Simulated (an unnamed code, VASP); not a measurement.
# Cross-check of K2Ge4O9 (glassy 80GeO2-20K2O (mol %)) between VASP and the unnamed code, part 2 of 2

One calculation is typed for both programs; each brings its own data sets. How far apart do they land? Of the first pair: The structure shown is the start of the unnamed-code relaxation below; VASP solves that cell, so the two are compared at the walk's first step.

VASP 6.6.1 and the unnamed code.

So far: The starting structure; the unnamed code: relaxation, PBE; VASP: single point, PBE, start cell, pair 1.

## (3) VASP: single point, PBE, start cell, pair 1 (continued)

Level of this step: PBE; plane waves and PAW (Ge_d, K_sv, O) (VASP).

Numbers of over 12 decimals in the logs are rounded to 6 here.

OUTCAR, selected parts (step 3):

```text
  FREE ENERGIE OF THE ION-ELECTRON SYSTEM (eV)
  ---------------------------------------------------
  free  energy   TOTEN  =      -612.0934160125 eV

  energy  without entropy=     -612.0934160125  energy(sigma->0) =     -612.09341601

[... 1 further part left out ...]
```

The run ends at a pressure of 6.03 GPa, with forces up to 4.7 eV/Å.

## (4) Comparison

Known differences besides the potentials themselves: fixed occupations in the unnamed code, narrow Gaussian smearing in VASP; the cutoff is 420 eV in the unnamed code and 520 eV in VASP (PREC = Accurate, projectors in real space). Total energies have different zeros and are not compared.

Forces on 7 of the 105 atoms, those with the largest forces and the largest differences (eV/Å; atoms numbered as in POSCAR):

```csv
atom,"unnamed code x, y, z","VASP x, y, z"
Ge7,"1.248, -3.333, 2.029","1.222, -3.269, 2.036"
Ge12,"2.502, -1.803, -2.308","2.449, -1.744, -2.262"
Ge15,"-0.444, 3.831, -1.096","-0.464, 3.826, -1.111"
O63,"0.593, -3.270, -2.554","0.578, -3.190, -2.468"
O70,"2.297, -3.771, 1.386","2.249, -3.673, 1.355"
O73,"0.319, 3.604, 3.082","0.296, 3.537, 3.013"
O101,"-2.856, 2.169, 1.406","-2.766, 2.129, 1.390"
```

The forces differ by 29 meV/Å r.m.s., which is 2.5 % of the r.m.s. force of 1.135 eV/Å (both taken over all components).

## (5) the unnamed code: relaxation, PBE

This run makes the geometry at which the two programs are then compared. The cell compared in this pair holds 1700.94 Å³, against 1718.38 Å³ for the pair before.

The structure compared here is the end of the unnamed-code relaxation.

This is the run of step 2 again, met here at its other cell.

## (6) VASP: single point, PBE, relaxed cell, pair 2

The same cell, functional and mesh now go to VASP, with its own data sets.

Contents of INCAR:

```
SYSTEM = K2Ge4O9
PREC = Accurate
ENCUT = 600
EDIFF = 1E-06
NELM = 120
ISMEAR = 0
SIGMA = 0.01
LREAL = Auto
ALGO = Normal
GGA = PE
NBANDS = 528
LORBIT = 11
LWAVE = .FALSE.
LCHARG = .FALSE.
ISIF = 2
LASPH = .TRUE.
GGA_COMPAT = .FALSE.
EFERMI = MIDGAP
NCORE = 2
```

Contents of POSCAR:

```
K2Ge4O9
1.0
   11.9416190000      0.1929670000     -0.1328570000
    0.1929670000     12.0099760000     -0.0119530000
   -0.1328570000     -0.0119530000     11.8645540000
Ge K O
28 14 63
Direct
    0.9008000000      0.7480600000      0.7101400000
    0.9007100000      0.0642500000      0.0368600000
    0.5370900000      0.1752300000      0.2704900000
    0.1688500000      0.0659800000      0.9716200000
    0.2279700000      0.6819000000      0.4756300000
    0.9776100000      0.5469400000      0.5179400000
    0.7890900000      0.4706900000      0.3393900000
    0.1988200000      0.9283000000      0.5911500000
    0.2503600000      0.8147300000      0.2203500000
    0.1868700000      0.0816100000      0.2490400000
    0.1720700000      0.3383700000      0.3266100000
    0.0700400000      0.2992200000      0.5688500000
    0.2074900000      0.2977100000      0.8165100000
    0.0034800000      0.7978600000      0.0609800000
    0.4068300000      0.7419000000      0.8370700000
    0.9930900000      0.0582300000      0.4340600000
    0.6620100000      0.1464700000      0.9051400000
    0.4380700000      0.0119900000      0.4845600000
    0.4559200000      0.0194200000      0.0421100000
    0.4614200000      0.6021400000      0.5927500000
    0.8139400000      0.1977900000      0.2770500000
    0.5068600000      0.7529000000      0.1032500000
    0.6452200000      0.1215100000      0.6208200000
    0.7858400000      0.9161600000      0.4992000000
    0.6576500000      0.4042300000      0.5817500000
    0.5557500000      0.7801100000      0.3984300000
    0.7816700000      0.6247000000      0.1051600000
    0.1378600000      0.8270600000      0.8358500000
    0.9981800000      0.3288200000      0.0636000000
    0.3814200000      0.2895100000      0.5301100000
[... 69 atom lines left out ...]
    0.6951200000      0.1059300000      0.7612800000
    0.9600600000      0.4048500000      0.5512800000
    0.5157700000      0.3151000000      0.2548900000
    0.9210800000      0.9232600000      0.0817500000
    0.3011300000      0.0256700000      0.5404500000
    0.4583200000      0.1134800000      0.1568200000
```

Contents of KPOINTS:

```
Automatic mesh
0
Gamma
1 1 1
0 0 0
```

PAW data sets: Ge_d, K_sv and O (PBE family, release 64).

On the command line:

```sh
$ mpirun -np 8 vasp_gam
```

Output:

```text
[... set-up lines as in an earlier step ...]
 entering main loop
       N       E                     dE             d eps       ncg     rms          rms(c)
DAV:   1     0.316347413181E+05    0.31635E+05   -0.31145E+05  1320   0.444E+03
DAV:   2     0.716764904556E+04   -0.24467E+05   -0.23301E+05  1056   0.127E+03
DAV:   3     0.430551394179E+03   -0.67371E+04   -0.63052E+04  1120   0.428E+02
DAV:   4    -0.655727054842E+03   -0.10863E+04   -0.10651E+04  1240   0.183E+02
[...]
DAV:  19    -0.624627621937E+03    0.24543E-05   -0.16962E-05  1456   0.224E-02    0.504E-03
DAV:  20    -0.624627622697E+03   -0.76009E-06   -0.13422E-05  1248   0.103E-02    0.278E-03
DAV:  21    -0.624627623099E+03   -0.40189E-06   -0.40344E-06   856   0.645E-03
   1 F= -.62462762E+03 E0= -.62462762E+03  d E =0.000000E+00
```

Parts of OUTCAR (step 6):

```text
  FREE ENERGIE OF THE ION-ELECTRON SYSTEM (eV)
  ---------------------------------------------------
  free  energy   TOTEN  =      -624.6276230985 eV

  energy  without entropy=     -624.6276230985  energy(sigma->0) =     -624.62762310

[... 1 part as in an earlier step ...]
```

The run ends at a pressure of -0.27 GPa, with forces up to 0.079 eV/Å.

## (7) Differences

What differs besides the data sets and the points named for the pairs above, as far as they apply: the cutoff is 420 eV in the unnamed code and 600 eV in VASP (PREC = Accurate, projectors in real space). Total energies have different zeros and are not compared.

Compared:

```csv
quantity,unnamed code,VASP,difference
pressure (GPa),-0.01,-0.27,+0.26
gap on the k mesh (eV),1.204,1.177,+0.027
```

The largest component of a force difference here is 53 meV/Å. A gap on the mesh is an upper bound, since the band edges may lie between its points.

## (8) Summary of results

```json
{"r.m.s. force difference (single point, PBE, start cell, pair 1)": "2.5 % of the r.m.s. force", "r.m.s. force difference (single point, PBE, relaxed cell, pair 2)": "16 meV/Å"}
```

What this shows: The r.m.s. force difference is 16 meV/Å (single point, PBE, relaxed cell, pair 2), beyond the 12 meV/Å picked in this series as the mark of a large difference. What causes the difference of the single point, PBE, relaxed cell, pair 2 pair stays open here. Such differences can come from data sets, numerical settings and the points named under the comparisons, not from the functional's error against experiment.

[Lines on the potential files, build, host, timing and source positions are cut from VASP's logs without a mark.]

[Logs are printed without paths, hosts, clocks, repeated set-up lines and the standing remarks that a program may print on its own settings, such as how far it seeks lower states.]

[Hosts, paths, dates, database ids (printed as entryN), source tags and the programs' standing remarks are cut or masked in the printed files.]

[VASP runs that did not converge can be left out without a line of their own.]
